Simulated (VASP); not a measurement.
Runs of VASP 6.6.1 on TiRhO3. Symmetry: Pm-3m, No. 221, cubic system. The conventional cell has a = 3.865 Å, b = 3.865 Å, c = 3.865 Å, α = 90.00°, β = 90.00°, γ = 90.00°. Ti (site symmetry m-3m) has 12 O at 2.73 Å as nearest neighbours. Around Rh (site symmetry m-3m) lie 6 O at 1.93 Å. O (site symmetry 4/mmm) is surrounded by 2 Rh at 1.93 Å. The cell was built by a generator and needn't be a form met in nature.

```tsv
task	level	potentials or basis	cell	cutoff (eV)	smearing	gap on the mesh (eV)	pressure (GPa)	relaxed volume (Å³/atom)
relaxation of cell and atoms	PBE	VASP PAW PBE potentials, release 64 (Ti_sv, Rh_pv, O)	relaxed	600	gaussian 0.05 eV	none	0.0	11.44
relaxation of the atoms	optPBE-vdW	VASP PAW PBE potentials, release 64 (Ti_sv, Rh_pv, O_s)	atoms relaxed	400	gaussian 0.01 eV	none	-0.3	-
relaxation of cell and atoms	revPBE+D4	VASP PAW PBE potentials, release 64 (Ti_sv, Rh_pv, O)	relaxed from: volume scaled by 1.08	600	gaussian 0.05 eV	none	0.0	11.82
single point	PBE	VASP PAW PBE potentials, release 64 (Ti_sv, Rh_pv, O)	as given	520	fermi-dirac 0.05 eV	none	(a)	-
```

Alike in all rows: no spin polarisation; k mesh 7 × 7 × 7.

Task: Fill in the values left out.

Result: (a) -1.5.

Caveats: an odd number of electrons without spin polarisation forces a metal; a magnetic or distorted state may lie lower; semilocal functionals often make such compounds metallic where correlation or magnetic order opens a gap, which also shifts bond lengths; the PAW data sets were made with another functional, which shifts forces and pressure a little (some runs); the relaxation stopped at its first step, so nothing moved (some runs); pairwise dispersion overbinds metals, which lowers pressure and volume (some runs).

A k mesh can miss the band edges, and the runs leave out spin-orbit coupling on Rh.

A gap of «none» marks a metal or a gap under the smearing width.

Wall times with 5 atoms in the input: PBE single point, 46 s; optPBE-vdW relaxation, 60 s; PBE cell relaxation, 73 s; revPBE+D4 cell relaxation, 3.5 min. They ran on one MPI rank of Intel Xeon Platinum 8488C (Sapphire Rapids). This isn't a like-for-like benchmark. The hosts were shared with other jobs.
